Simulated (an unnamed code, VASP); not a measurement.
# IrOs (Ir-Os stack, (100) layers): VASP beside the unnamed code, part 2 of 2

Aim: how closely do two programs agree when they are given the same cell, functional and k mesh? The cell is taken from a series of runs on this material, whose earlier steps may have relaxed, scaled, displaced or heated it; both programs get it as it stands.

VASP 6.6.1 and the unnamed code.

So far: Starting point; VASP: zone-centre phonons, PBEsol.

## (3) the unnamed code: zone-centre phonons, PBEsol

Level of this step: the unnamed code beside VASP: Kohn-Sham DFT, plane waves, PBEsol (unnamed code).

The unnamed code runs on its PAW soft_1 files.

The same cell, functional, mesh and smearing now go to the unnamed code, which takes its cutoff from its data sets.

input.yaml

```yaml
crystal:
  lattice:
    - [2.6486924161, 0.0, 0.0]
    - [0.0, 2.6486924161, 0.0]
    - [0.0, 0.0, 27.6317587693]
  atoms:
    - { symbol: Ir, position: [0.0, 0.0, 0.2022501142] }
    - { symbol: Os, position: [0.5, 0.5, 0.2651786915] }
  periodic: [true, true, false]
kpoints:
  mp_grid: { grid: [20, 20, 1] }
hamiltonian:
  xc: pbesol
  pseudopotentials: { kind: paw, paw: { folder: soft_1 }, xc_functional: pbe }
scf:
  occupations: { method: fermi_dirac, width: 0.1 }
output:
  eigenvalues: true
phonons:
  method: dfpt
  qpoints: [[0, 0, 0], [0.0, 0.25, 0.0], [0.0, 0.5, 0.0]]
```

Started as:

```sh
$ dft run input.yaml --threads 4 --pin off --max-ram 12288MiB --backend cpu --events-out ev --progress --plain --runs-dir out
```

Numbers of over 12 decimals in the logs are rounded to 6 here.

What it wrote:

```text
Engine: dft, aarch64-unknown-linux-gnu
Pseudopotentials: kind: paw
Pseudopotential: Ir, paw, valence charge 17, recommended cutoff 420 eV (normal), soft_1/Ir.paw
Pseudopotential: Os, paw, valence charge 16, recommended cutoff 420 eV (normal), soft_1/Os.paw
Functional definition: PBEsol
  exchange = pbesol_x
  correlation = pbesol_c
Crystal: 2 atoms, lattice volume = 193.853 Å³
Basis set: ecut = 420 eV, 3785 PW (Γ), exchange–correlation on 36×36×384 points (8 copies of the dense FFT grid, shifted against one another)
Bands: 21, of which v1, the nominal top of the filled ones, is band 17 counted from 1 (16 counted from 0)
Symmetry: 8 space group operations
k-points: 66 of 400
Non-local potential: Ir, projectors of the file, l = 0: 3, l = 1: 2, l = 2: 2, l = 3: 1
Non-local potential: Os, projectors of the file, l = 0: 3, l = 1: 2, l = 2: 2, l = 3: 1
PAW form: soft (Blöchl's): semilocal exchange-correlation on the pseudo side does not see the compensation charge
PAW frozen core: Ir, regenerated for the run's functional, and the local potential with it (the file was generated under x = pbe(κ = 0.804, μ = 0.219515), c = pbe(β = 0.066725))
PAW frozen core: Os, regenerated for the run's functional, and the local potential with it (the file was generated under x = pbe(κ = 0.804, μ = 0.219515), c = pbe(β = 0.066725))
PAW one-centre angular grid: Ir, 590 points (default); XC on 64 Gauss nodes
PAW one-centre angular grid: Os, 590 points (default); XC on 64 Gauss nodes
Initial density: superposition of atomic densities (neutral atoms: chi_scale 0, normalization atom)
Initial wavefunctions: pseudopotential atomic-orbital guess
Functional: x = pbesol(κ = 0.804, μ = 0.123457), c = pbesol(β = 0.046)
SCF iter   1: F=—  HF=-23050.117790 eV  |F-HF|=—  |Δ(HF+E_count)|=         —  Δρ=2.21e-2  dr2=2.63e0  ethr=3.10e-3  ⟨swp⟩=13.7  Hψ=12890  notcnv=0
preconditioner: auto → LDOS  [metal: Δε(μ)=0.022 eV  Ē_g=6.835 eV  σ=0.100 eV  W_gap=0.06  n_scr=16 (ndim 8)  ℏωp=11.0 eV  f_vac=0.775  D(μ)=2.78/eV (n_scr^D=14)  β→1.0]
SCF iter   2: F=—  HF=-23050.499649 eV  |F-HF|=—  |Δ(HF+E_count)|=   3.82e-1  Δρ=2.83e-2  dr2=5.08e0  ethr=3.10e-3  ⟨swp⟩=4.3  Hψ=4810  notcnv=0
SCF iter   3: F=—  HF=-23049.491671 eV  |F-HF|=—  |Δ(HF+E_count)|=    1.01e0  Δρ=6.95e-3  dr2=2.14e-1  ethr=3.10e-3  ⟨swp⟩=4.1  Hψ=4384  notcnv=0  defer=1
SCF iter   4: F=—  HF=-23049.453436 eV  |F-HF|=—  |Δ(HF+E_count)|=   3.82e-2  Δρ=2.67e-3  dr2=3.11e-2  ethr=6.50e-4  ⟨swp⟩=3.1  Hψ=3162  notcnv=0  defer=1
SCF iter   5: F=—  HF=-23049.453012 eV  |F-HF|=—  |Δ(HF+E_count)|=   4.24e-4  Δρ=8.26e-4  dr2=4.85e-3  ethr=9.44e-5  ⟨swp⟩=2.8  Hψ=2740  notcnv=0  defer=1
SCF iter   6: F=—  HF=-23049.453133 eV  |F-HF|=—  |Δ(HF+E_count)|=   1.20e-4  Δρ=5.88e-4  dr2=9.56e-4  ethr=1.47e-5  ⟨swp⟩=3.8  Hψ=2850  notcnv=0  defer=1
SCF iter   7: F=—  HF=-23049.452984 eV  |F-HF|=—  |Δ(HF+E_count)|=   1.49e-4  Δρ=2.00e-4  dr2=1.05e-4  ethr=2.90e-6  ⟨swp⟩=3.7  Hψ=2790  notcnv=0  defer=1
SCF iter   8: F=—  HF=-23049.452977 eV  |F-HF|=—  |Δ(HF+E_count)|=   6.58e-6  Δρ=9.37e-5  dr2=1.23e-5  ethr=3.18e-7  ⟨swp⟩=3.7  Hψ=3478  notcnv=0  defer=1
SCF iter   9: F=—  HF=-23049.452982 eV  |F-HF|=—  |Δ(HF+E_count)|=   5.31e-6  Δρ=4.14e-5  dr2=3.31e-6  ethr=3.72e-8  ⟨swp⟩=3.6  Hψ=3101  notcnv=0  defer=1
SCF iter  10: F=—  HF=-23049.452981 eV  |F-HF|=—  |Δ(HF+E_count)|=   1.03e-6  Δρ=5.89e-6  dr2=8.17e-8  ethr=1.00e-8  ⟨swp⟩=3.3  Hψ=3065  notcnv=0  defer=1
SCF iter  11: F=—  HF=-23049.452982 eV  |F-HF|=—  |Δ(HF+E_count)|=   1.66e-7  Δρ=2.90e-6  dr2=2.33e-8  ethr=2.48e-10  ⟨swp⟩=4.3  Hψ=3598  notcnv=0  defer=1
SCF iter  12: F=—  HF=-23049.452982 eV  |F-HF|=—  |Δ(HF+E_count)|=   4.35e-9  Δρ=1.23e-6  dr2=5.36e-9  ethr=7.05e-11  ⟨swp⟩=3.5  Hψ=2822  notcnv=0  defer=1
SCF iter  13: F=—  HF=-23049.452982 eV  |F-HF|=—  |Δ(HF+E_count)|=   5.52e-9  Δρ=5.83e-7  dr2=6.64e-10  ethr=1.62e-11  ⟨swp⟩=3.5  Hψ=2938  notcnv=0  defer=1
SCF iter  14: F=—  HF=-23049.452982 eV  |F-HF|=—  |Δ(HF+E_count)|=   7.64e-9  Δρ=2.27e-7  dr2=1.45e-10  ethr=2.01e-12  ⟨swp⟩=3.5  Hψ=2963  notcnv=0  defer=1
SCF iter  15: F=—  HF=-23049.452982 eV  |F-HF|=—  |Δ(HF+E_count)|=   2.99e-9  Δρ=6.47e-8  dr2=1.56e-11  ethr=1.00e-12  ⟨swp⟩=2.7  Hψ=2088  notcnv=0  defer=1
SCF iter  16: F=-23049.452982 eV  HF=-23049.452982 eV  |F-HF|=4.73e-11  |Δ(HF+E_count)|=  2.55e-11  Δρ=2.83e-8  dr2=1.93e-12  ethr=1.00e-12  ⟨swp⟩=14.5  Hψ=11142  notcnv=0
SCF 1 converged in 16 iterations: F = -23049.452982 eV  dr2 = 1.93e-12
  greatest PAW one-centre occupation: 1.000 electrons in one spin orbital (limit 2), on the Ir atom at site 0 (counted from 0), in its partial waves of l = 0
NSCF: frozen V_eff on 66 k-points
WARN: eigensolver did not converge (k=7): 1 band(s) unlocked after 2 eigensolves, warm-restarted (20 sweeps on the last) at ethr=1.46e-12 eV (storage-precision floor; scheduled 1.00e-12 eV) (lowest unlocked band 20, counted from 0; max residual 1.12e-5 eV among the unlocked bands, 1.12e-5 eV over every band; other slots of this pass that fall short are told together in one closing line; warning suppressed until the next SCF loop or pass starts)
WARN: eigensolver did not converge in 27 slots of this pass, the one above among them; of largest residual over every band (k=56): 1 band(s) unlocked (lowest unlocked band 20, counted from 0; max residual 5.29e-2 eV among the unlocked bands, 5.29e-2 eV over every band); of lowest unlocked band (k=7): band 20
NSCF: frozen V_eff on 121 k-points
DFPT response loops at q = (0, 0, 0) (fractional): preconditioner auto → none (partly filled bands, converged f_vac=0.777); β = 0.50; Broyden in place of MSR1
NSCF: frozen V_eff on 440 k-points
DFPT response loops at q = (0, 0.25, 0) (fractional): mixed as the last ones told, above
NSCF: frozen V_eff on 242 k-points
DFPT response loops at q = (0, 0.5, 0) (fractional): mixed as the last ones told, above
SCF converged after 16 iterations
Free energy (F): -23049.452982 eV
Harris-Foulkes:  -23049.452982 eV  (|F-HF|=4.73e-11)
Internal energy: -23049.350799 eV  (E = F + TS)
E sigma→0 (E₀):  -23049.401891 eV
Entropy (-TS):   -0.102182 eV (-51.091 meV/atom)
Fermi energy:    -5.483329 eV
--- Per-component energies (eV) ---
  E_band       = -1168.679915
  E_kinetic    = 1031.334434
  E_local      = -83478.288635  (includes V_loc(G=0)·N_el)
  E_nonlocal   = 394.986220
  E_hartree    = 40958.905130
  E_xc         = -458.671969
  E_vxc        = -498.399421  (∫ρ·V_xc dr)
  E_paw        = -18045.666613  (= ΣΔE_a)
  E_vpaw       = -536.123497  (= ΣTr[D̂ρ^β])
  E_aug_tail   = 0.000829  (compensation charges beyond the density's cutoff)
  E_ewald      = 36547.536460
  E_core_change = 0.513346  (= ΣΔE_core)
  E_smearing   = -0.102182  (= −TS)
  E_closure    = 0.000000  (closes the sum)
  Σ components = -23049.452982   (vs F -23049.452982, Δ=0.00e0)
--- Band table (eV; the first three rows and the last of 66) ---
  k-point 0: bands = [... 13 lower, -7.8139, -7.2157, -6.7311, -5.5179, -3.9308, -3.9308, -3.6310, -3.3602]
  k-point 1: bands = [... 13 lower, -7.8108, -7.0027, -6.6918, -5.6388, -4.5532, -3.8743, -3.4239, -3.0226]
  k-point 2: bands = [... 13 lower, -7.8045, -6.7712, -6.4731, -5.9421, -5.2732, -3.7913, -3.5613, -2.3320]
  k-point 65: bands = [... 13 lower, -6.0639, -5.2628, -4.6118, -3.1111, -1.7193, -0.4269, -0.4269, 4.5876]
--- Phonons (Γ-DFPT): 4 representative perturbations + reference (Σ response iterations 19) ---
  ASR residual: 3.819e-4 → 0.000e0 eV/Å²; symmetrization residual: 2.146e-5 eV/Å²
  ASR residual per site (eV/Å²): 3.82e-4 3.38e-4
  Γ frequencies (cm⁻¹): 0.00 0.00 0.00 159.31 159.31 207.16
  non-analytic LO–TO correction: not included (Born effective charges unavailable; polar crystals: no LO–TO splitting at Γ)
--- Phonons (arbitrary-q DFPT): 3 explicit q-points ---
  q = [0, 0, 0] (of the zone-centre solve; hermiticity 2.84e-6, symmetrization 2.08e-12): -0.00 -0.00 0.00 159.31 159.31 207.16
  q = [0, 0.25, 0] (6 solved perturbations on 220 of 400 k-point pairs; hermiticity 5.67e-6, symmetrization 1.76e-9): 44.84 70.07 112.13 148.68 186.29 208.68
  q = [0, 0.5, 0] (6 solved perturbations on 121 of 400 k-point pairs; hermiticity 2.22e-6, symmetrization 5.95e-10): 89.74 105.67 121.92 126.16 202.21 216.52
  sum rule: each row above includes the acoustic sum rule's correction from the zone centre's row sums; it moved no ω² by more than (0.74 cm⁻¹)²
```

Run time: 4.4 min. Hardware: 4 threads of Arm Neoverse V1, shared host; peak memory 1.9 GiB.

## (4) Comparison

Known differences besides the potentials themselves: the unnamed code cuts the interaction across the vacuum, VASP repeats the sheet without a dipole correction; the data sets hold 33 valence electrons in the unnamed code (on its PAW soft_1 files) and 17 in VASP; the cutoff is 420 eV in the unnamed code and 600 eV in VASP; the unnamed code makes its cores anew for this functional, VASP keeps those of its PBE data sets. Total energies have different zeros and are not compared.

Compared:

| quantity | unnamed code | VASP | difference |
| --- | --- | --- | --- |
| optical mode 1 to 2 (cm⁻¹) | 159.3 | 159.7 | -0.23 % |
| optical mode 3 (cm⁻¹) | 207.2 | 209.5 | -1.10 % |

Modes are paired by rising frequency, not by their patterns, so a pair may set unlike modes beside each other; they are those without the splitting of longitudinal modes. Where the cell holds vacuum, a pressure given here is an average over it and none of the material.

## (5) Summary of results

| Property | Result |
| --- | --- |
| r.m.s. difference of the optical zone-centre modes, each program's sorted by frequency (zone-centre phonons, PBEsol) | 1.4 cm⁻¹ |
| difference in optical mode 3 (zone-centre phonons, PBEsol) | -1.1 % |

What this shows: The r.m.s. difference of the optical zone-centre modes, each program's sorted by frequency is 1.4 cm⁻¹ (zone-centre phonons, PBEsol). The data sets hold unlike numbers of valence electrons (33 in the unnamed code and 17 in VASP), so part of the differences may come from the potentials. Among the rows given in per cent, the largest difference of the zone-centre phonons, PBEsol pair is in optical mode 3, -1.1 %. How closely two codes agree says nothing of how well the functional describes the real material.

[Lines on the potential files, build, host, timing and source positions are cut from VASP's logs without a mark.]

[Logs are printed without paths, hosts, clocks, repeated set-up lines and the standing remarks that a program may print on its own settings, such as how far it seeks lower states.]

[Hosts, paths, dates, database ids (printed as entryN), source tags and the programs' standing remarks are cut or masked in the printed files.]

[VASP runs that did not converge can be left out without a line of their own.]
